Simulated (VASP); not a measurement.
Given:

```
CELL_PARAMETERS angstrom
      3.59299     0.00000     0.00000
      0.00000     5.62971     0.00000
      0.00000     0.00000    31.13468
ATOMIC_POSITIONS crystal
  Tl 0.50000 0.50000 0.31602
  Tl 0.00000 0.00000 0.28625
  Tl 0.00000 0.50000 0.41711
  Tl 0.50000 0.00000 0.38397
  Tl 0.50000 0.50000 0.51625
  Tl 0.00000 0.00000 0.48375
  Tl 0.00000 0.50000 0.61603
  Tl 0.50000 0.00000 0.58289
  Tl 0.50000 0.50000 0.71375
  Tl 0.00000 0.00000 0.68398
```

Method: PBE GGA, VASP's PBE PAW potentials (set 64) (plane waves; VASP 6.6.1). Settings: PREC = Normal, 400 eV cut-off, 8×5×1 Γ-centred mesh, first-order Methfessel-Paxton smearing of 0.10 eV, potentials Tl_d.

Unless said otherwise, spin-orbit coupling is left out, though it shifts the bands of the heavy elements here.

Question: What does the run give for the energy per atom (σ→0), band gap (on the k-mesh) with the smallest direct gap where there is one?

Answer: 
```
Property                                                    Result
------------------------  ----------------------------------------
band gap (on the k-mesh)  none (metal, semimetal or under 0.01 eV)
energy per atom (σ→0)                               -2.156 eV/atom
```

The absolute energy has meaning only against runs of the same code, potentials and settings.

The cell is a thin slab with vacuum, built from Tl (hcp): (100) face.
